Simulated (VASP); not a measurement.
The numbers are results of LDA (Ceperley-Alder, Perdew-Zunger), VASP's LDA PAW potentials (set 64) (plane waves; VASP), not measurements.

A VASP calculation is set up with these files.

### INCAR
```
# general
SYSTEM  = Hf
PREC    = Accurate
ENCUT   = 300
LREAL   = Auto
LASPH   = T

# electronic loop
EDIFF   = 1E-6
NELM    = 100
ALGO    = Normal
LMAXMIX = 6

# smearing
ISMEAR  = 0
SIGMA   = 0.1

# ions
ISIF    = 2

# output
LWAVE   = F
LCHARG  = F
```

**POSCAR**
```
Hf
1
    5.3771810000     0.0000000000     0.0000000000
    0.0000000000     9.9888050000     0.0000000000
    0.0000000000     0.0000000000     9.3644040000
Hf
20
Direct
  0.9166670000   0.0000000000   0.1601810000
  0.9166670000   0.5000000000   0.1601810000
  0.2500000000   0.7500000000   0.1601810000
  0.5833330000   0.2500000000   0.1601810000
  0.4166670000   0.0000000000   0.3300920000
  0.4166670000   0.5000000000   0.3300920000
  0.7500000000   0.7500000000   0.3300920000
  0.0833330000   0.2500000000   0.3300920000
  0.9166670000   0.0000000000   0.5000000000
  0.9166670000   0.5000000000   0.5000000000
  0.2500000000   0.7500000000   0.5000000000
  0.5833330000   0.2500000000   0.5000000000
  0.4166670000   0.0000000000   0.6699080000
  0.4166670000   0.5000000000   0.6699080000
  0.7500000000   0.7500000000   0.6699080000
  0.0833330000   0.2500000000   0.6699080000
  0.9166670000   0.0000000000   0.8398190000
  0.9166670000   0.5000000000   0.8398190000
  0.2500000000   0.7500000000   0.8398190000
  0.5833330000   0.2500000000   0.8398190000
```

### KPOINTS
```
Automatic mesh
0
Gamma
5 3 1
0 0 0
```

POTCAR, in this order: Hf_pv (LDA.64 set). Program: vasp_std.

The run wrote:

**OUTCAR**
```
 ion  position               nearest neighbor table
   1  0.917  0.000  0.160-  17 3.00   3 3.07   4 3.07   8 3.09   7 3.09   5 3.12   5 3.12   9 3.18
  LATTYP: Found a simple orthorhombic cell.
 ALAT       =     5.3771810000
 B/A-ratio  =     1.7415080504
 C/A-ratio  =     1.8576285604
 Subroutine PRICEL returns:
 Original cell was already a primitive cell.
 Subroutine GETGRP returns: Found  8 space group operations
The static configuration has the point symmetry C_1h.
 The point group associated with its full space group is D_2h.
The dynamic configuration has the point symmetry C_1h.
 Subroutine INISYM returns: Found  8 space group operations
 Subroutine IBZKPT returns following result:
 Found      6 irreducible k-points:

 Following reciprocal coordinates:
            Coordinates               Weight
  0.000000  0.000000  0.000000      1.000000
  0.200000  0.000000  0.000000      2.000000
  0.400000  0.000000  0.000000      2.000000
  0.000000  0.333333  0.000000      2.000000
  0.200000  0.333333  0.000000      4.000000
  0.400000  0.333333  0.000000      4.000000
   k-points           NKPTS =      6   k-points in BZ     NKDIM =      6   number of bands    NBANDS=    120
...
```

File OSZICAR:
```
       N       E                     dE             d eps       ncg     rms          rms(c)
DAV:   1     0.794936204033E+03    0.79494E+03   -0.83515E+04  1688   0.105E+03
DAV:   2    -0.139086348102E+03   -0.93402E+03   -0.89660E+03  1640   0.320E+02
DAV:   3    -0.209154906759E+03   -0.70069E+02   -0.66388E+02  1944   0.547E+01
DAV:   4    -0.213182804398E+03   -0.40279E+01   -0.37826E+01  1896   0.112E+01
DAV:   5    -0.213422653465E+03   -0.23985E+00   -0.23143E+00  1944   0.215E+00    0.197E+02
DAV:   6    -0.210660333120E+03    0.27623E+01   -0.80061E+01  1848   0.198E+01    0.925E+01
DAV:   7    -0.225981364414E+03   -0.15321E+02   -0.20288E+02  1888   0.230E+01    0.105E+02
DAV:   8    -0.202430634734E+03    0.23551E+02   -0.97246E+01  1832   0.149E+01    0.194E+01
DAV:   9    -0.202885356396E+03   -0.45472E+00   -0.77954E+00  1896   0.546E+00    0.149E+01
DAV:  10    -0.202868846884E+03    0.16510E-01   -0.48636E-01  1936   0.163E+00    0.105E+01
DAV:  11    -0.202840350428E+03    0.28496E-01   -0.10536E-01  1848   0.989E-01    0.695E+00
DAV:  12    -0.202795514387E+03    0.44836E-01   -0.19244E-01  1848   0.127E+00    0.181E+00
DAV:  13    -0.202795670591E+03   -0.15620E-03   -0.42306E-02  1856   0.580E-01    0.995E-01
DAV:  14    -0.202795062742E+03    0.60785E-03   -0.98580E-03  1840   0.243E-01    0.857E-01
DAV:  15    -0.202794479480E+03    0.58326E-03   -0.21965E-03  1840   0.151E-01    0.550E-01
DAV:  16    -0.202794328857E+03    0.15062E-03   -0.12898E-03  1872   0.106E-01    0.217E-01
DAV:  17    -0.202794310414E+03    0.18443E-04   -0.19916E-04  1896   0.393E-02    0.102E-01
DAV:  18    -0.202794309007E+03    0.14071E-05   -0.21735E-05  1896   0.118E-02    0.775E-02
DAV:  19    -0.202794304347E+03    0.46601E-05   -0.13034E-05  1952   0.906E-03    0.401E-02
DAV:  20    -0.202794303703E+03    0.64375E-06   -0.61389E-06  1464   0.909E-03
   1 F= -.20279430E+03 E0= -.20272439E+03  d E =-.139837E+00
```

**OUTCAR**
```
------------------------ aborting loop because EDIFF is reached ----------------------------------------
  FORCE on cell =-STRESS in cart. coord.  units (eV):
  Direction    XX          YY          ZZ          XY          YZ          ZX
  --------------------------------------------------------------------------------------
  Total      -24.0793226    -22.4145628    -23.6554877      0.0000000      0.0000000     -0.0000000
  in kB      -76.7019694    -71.3990647    -75.3518912      0.0000000      0.0000000     -0.0000000
  external PRESSURE =     -74.4843084 kB  Pullay stress =       0.0000000 kB
  volume of cell :      502.98
      direct lattice vectors                 reciprocal lattice vectors
     5.377181000  0.000000000  0.000000000     0.185971051  0.000000000  0.000000000
     0.000000000  9.988805000  0.000000000     0.000000000  0.100112075  0.000000000
     0.000000000  0.000000000  9.364404000     0.000000000  0.000000000  0.106787362
 POSITION                                       TOTAL-FORCE (eV/Angst)
 -----------------------------------------------------------------------------------
      4.92908      0.00000      1.50000         0.000000     -0.000000      0.786933
      4.92908      4.99440      1.50000         0.000000     -0.000000      0.786933
      1.34430      7.49160      1.50000         0.324018     -0.000000      0.654530
      3.13669      2.49720      1.50000        -0.324018     -0.000000      0.654530
      2.24049      0.00000      3.09111         0.000000     -0.000000      0.125761
      2.24049      4.99440      3.09111        -0.000000      0.000000      0.125761
      4.03289      7.49160      3.09111        -0.167144     -0.000000      0.073479
      0.44810      2.49720      3.09111         0.167144     -0.000000      0.073479
      4.92908      0.00000      4.68220         0.000000     -0.000000     -0.000000
      4.92908      4.99440      4.68220         0.000000     -0.000000     -0.000000
      1.34430      7.49160      4.68220        -0.068451     -0.000000     -0.000000
      3.13669      2.49720      4.68220         0.068451     -0.000000     -0.000000
      2.24049      0.00000      6.27329         0.000000     -0.000000     -0.125761
      2.24049      4.99440      6.27329        -0.000000      0.000000     -0.125761
      4.03289      7.49160      6.27329        -0.167144     -0.000000     -0.073479
      0.44810      2.49720      6.27329         0.167144     -0.000000     -0.073479
      4.92908      0.00000      7.86440         0.000000     -0.000000     -0.786933
      4.92908      4.99440      7.86440         0.000000     -0.000000     -0.786933
      1.34430      7.49160      7.86440         0.324018     -0.000000     -0.654530
      3.13669      2.49720      7.86440        -0.324018     -0.000000     -0.654530
 -----------------------------------------------------------------------------------
    total drift:                                0.008147      0.000000      0.000000
  FREE ENERGIE OF THE ION-ELECTRON SYSTEM (eV)
  ---------------------------------------------------
  free  energy   TOTEN  =      -202.7943037030 eV

  energy  without entropy=     -202.6544671003  energy(sigma->0) =     -202.72438540
```
(Selected blocks of OUTCAR.)

At this cut-off the stress carries a Pulay error, which pulls relaxed volumes low. The vacuum is only 3 Å thick, about a nearest-neighbour distance, so the sheet interacts strongly with its periodic images, and the energy, forces and stress aren't those of an isolated sheet. Values per volume refer to the whole cell.

The cell is an unrelaxed, hypothetical sheet of Hf, built from a generated structure.
